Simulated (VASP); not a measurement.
An input for the unnamed code (written as the equivalent of a VASP run, and not itself run):

Unnamed-code input:
```yaml
crystal:
  lattice:
    - [2.9605580, 0.0000000, 0.0000000]
    - [0.0000000, 2.9605580, 0.0000000]
    - [0.0000000, 0.0000000, 2.9605580]
  atoms:
    - { symbol: Zn, position: [0.4831113, 0.5000000, 0.5000000] }
    - { symbol: Cu, position: [0.0000000, 0.0000000, 0.0000000] }
kpoints:
  mp_grid: { grid: [12, 12, 12] }
hamiltonian:
  xc: pbe
  pseudopotentials: { kind: paw }
scf:
  occupations: { method: methfessel_paxton, width: 0.1 }
  max_iter: 100
output: { forces: true, stress: true, eigenvalues: true }
```

Task: Write the VASP files for the same calculation (PBE).

Result: This is not unique; one that fits is 
INCAR:
```
# general
SYSTEM =CuZn
PREC   =Accurate
ENCUT  =480
LREAL  =.False.
LASPH  =.True.

# electronic loop
EDIFF  =1E-7
NELM   =100
ALGO   =Normal
LMAXMIX=4

# smearing
ISMEAR =1
SIGMA  =0.1

# functional
GGA    =PE

# ions
ISIF   =2

# output
LWAVE  =.False.
LCHARG =.False.
```

POSCAR:
```
CuZn
1
    2.9605579618     0.0000000000    -0.0000000000
    0.0000000000     2.9605579618    -0.0000000000
    0.0000000000     0.0000000000     2.9605579618
Zn Cu
1 1
Direct
  0.4831112916   0.5000000000   0.5000000000
  0.0000000000   0.0000000000   0.0000000000
```

File KPOINTS:
```
Automatic mesh
0
Gamma
 12 12 12
0 0 0
```

POTCAR, in this order: Zn Cu (PBE.64 set). Program: vasp_std.

What does not carry over: each code has its own PAW files, so the cut-off isn't converted (ENCUT is set for VASP's; basis.ecutwfc is left out, and the unnamed code then takes the one that its files recommend); the unnamed code stops its SCF on the density residual and VASP on the energy change (EDIFF).

The compound is CuZn in the CsCl type structure. This cell was strained or had an atom moved on purpose.
